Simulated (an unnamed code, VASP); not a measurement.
**Two plane-wave programs on YbTl2BrO4**

The input POSCAR:

```
YbTl2BrO4
1.0
    3.8307020000      0.0000000000      0.0000000000
    0.0000000000      3.8307020000      0.0000000000
    0.0000000000      0.0000000000      9.0868330000
Br Tl O Yb
1 2 4 1
Direct
    0.0000000000      0.0000000000      0.5000000000
    0.5000000000      0.5000000000      0.7293000000
    0.5000000000      0.5000000000      0.2707000000
    0.5000000000      0.0000000000      0.8510000000
    0.0000000000      0.5000000000      0.8510000000
    0.5000000000      0.0000000000      0.1490000000
    0.0000000000      0.5000000000      0.1490000000
    0.0000000000      0.0000000000      0.0000000000
```

The input INCAR.step1:

```
SYSTEM = YbTl2BrO4
  PREC = Accurate
  ENCUT = 520
  ISMEAR = -1
  SIGMA = 0.1
  LREAL = .FALSE.
  LASPH = .TRUE.
  NELM = 60
  NBANDS = 50
  GGA = PE
  ALGO = Normal
  EDIFF = 1E-4
  LWAVE = .TRUE.
  LCHARG = .FALSE.
```

Contents of INCAR.step2:

```
SYSTEM = YbTl2BrO4
  PREC = Accurate
  ENCUT = 520
  EDIFF = 1E-6
  ISMEAR = -1
  SIGMA = 0.1
  LREAL = .FALSE.
  LASPH = .TRUE.
  NELM = 60
  ALGO = Normal
  ISIF = 2
  LWAVE = .FALSE.
  LCHARG = .FALSE.
  METAGGA = R2SCAN
  LMIXTAU = .TRUE.
  NBANDS = 50
  ISTART = 1
```

File KPOINTS:

```
regular mesh
0
G
  5 5 2
  0 0 0
```

Input for the unnamed code:

```yaml
crystal:
  lattice:
    - [3.830702, 0.0, 0.0]
    - [0.0, 3.830702, 0.0]
    - [0.0, 0.0, 9.086833]
  atoms:
    - { symbol: Br, position: [0.0, 0.0, 0.5] }
    - { symbol: Tl, position: [0.5, 0.5, 0.7293] }
    - { symbol: Tl, position: [0.5, 0.5, 0.2707] }
    - { symbol: O, position: [0.5, 0.0, 0.851] }
    - { symbol: O, position: [0.0, 0.5, 0.851] }
    - { symbol: O, position: [0.5, 0.0, 0.149] }
    - { symbol: O, position: [0.0, 0.5, 0.149] }
    - { symbol: Yb, position: [0.0, 0.0, 0.0] }
  symmetry: { tolerance: 0.0003 }
kpoints:
  mp_grid: { grid: [5, 5, 2], shift: [0, 0, 0] }
magnetization:
  spin_polarized: false
scf:
  occupations: { method: fermi_dirac }
  convergence: { dr2_threshold: 1.0e-09 }
hamiltonian:
  pseudopotentials: { kind: paw }
  xc: r2scan
basis:
  ecutwfc: 500
output:
  forces: true
  stress: true
  eigenvalues: true
  write_density: true
  write_potential: true
  elf: true
  volumetric_format: npy
```

The cell was built by a generator and needn't be a form met in nature.

Alike in both runs: task single point; functional r2SCAN; k mesh 5 × 5 × 2; no spin polarisation.

```csv
,VASP,unnamed code
version,VASP 6.6.1,unnamed code
potentials or method,"VASP PAW PBE potentials, release 64 (Br, Tl_d, O, Yb)",PAW plane waves
plane-wave cutoff (eV),520,500
occupations,"fermi-dirac, width 0.1 eV",fermi-dirac
valence electrons in the cell,81,81
```

```csv
,VASP,unnamed code,unnamed code less VASP
gap on the k mesh at the Fermi level (eV),none,none,-
pressure (GPa),0.4,0.4,0.00
largest component of the traceless stress (GPa),5.02,4.87,-0.154
rms of the force components (eV/Å),0.154,0.185,+0.0311
```

Atom by atom the forces differ by 0.031 eV/Å (rms over components). A gap of «none» marks a metal or a gap that the smearing closes. The unnamed code warned: «stress_scf_threshold_loose».

Caveats: the PAW data sets were made with another functional, which shifts forces and pressure a little (VASP); an odd number of electrons without spin polarisation forces a metal; a magnetic or distorted state may lie lower; without U or exact exchange the f levels are misplaced, which can close gaps and shift moments and volumes. With open d or f shells a metallic result of r2SCAN can be an artefact of self-interaction; +U or a hybrid may open a gap. Spin polarisation is off, so any magnetic state and its effect on volume and gap are missing.
